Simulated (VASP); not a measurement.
A VASP calculation is set up with these files.

File POSCAR:
```
SnS2
1
    3.6743100000     0.0000000000     0.0000000000
   -1.8371550000     3.1820460000     0.0000000000
    0.0000000000     0.0000000000     6.2288300000
Sn S
1 2
Direct
  0.0040440000  -0.0126110000   0.0057750000
  0.3343770000   0.6816170000   0.2285920000
  0.6615790000   0.3309940000   0.7656330000
```

File KPOINTS:
```
Automatic mesh
0
Gamma
5 5 3
0 0 0
```

### INCAR
```
GGA=PS   # PBEsol
ENCUT=300
SIGMA=0.01   # width (eV)
LASPH=.True.
LREAL=.False.
SYSTEM=SnS2
LCHARG=.False.
ISIF=2   # forces and stress, cell fixed
ALGO=Normal   # blocked Davidson
LWAVE=.False.
PREC=Accurate
ISMEAR=0   # Gaussian
NELM=100   # most electronic steps
EDIFF=1E-6   # SCF stop (eV)
LMAXMIX=4   # l cut-off of mixed one-centre charges
```

POTCAR, in this order: Sn_d S (PBE.64 set). Program: vasp_std.

Task: Translate this PBEsol calculation to the unnamed code.

Result: One equivalent input (not run):
Unnamed-code input:
```yaml
crystal:
  lattice:
    - [3.6743100, 0.0000000, 0.0000000]
    - [-1.8371550, 3.1820460, 0.0000000]
    - [0.0000000, 0.0000000, 6.2288300]
  atoms:
    - { symbol: Sn, position: [0.0040440, -0.0126110, 0.0057750] }
    - { symbol: S, position: [0.3343770, 0.6816170, 0.2285920] }
    - { symbol: S, position: [0.6615790, 0.3309940, 0.7656330] }
kpoints:
  mp_grid: { grid: [5, 5, 3] }
hamiltonian:
  xc: pbesol
  pseudopotentials: { kind: paw }
scf:
  occupations: { method: gaussian, width: 0.01 }
  max_iter: 100
output: { forces: true, stress: true, eigenvalues: true }
```
The two are equivalent in intent, not identical: each code has its own PAW files, so the cut-off isn't converted (ENCUT is set for VASP's; basis.ecutwfc is left out, and the unnamed code then takes the one that its files recommend); the unnamed code stops its SCF on the density residual and VASP on the energy change (EDIFF).

The structure comes from a computed database's SnS2 entry; how it stands against other phases isn't given here. The cell was not relaxed at this level, atoms are displaced from their ideal sites.
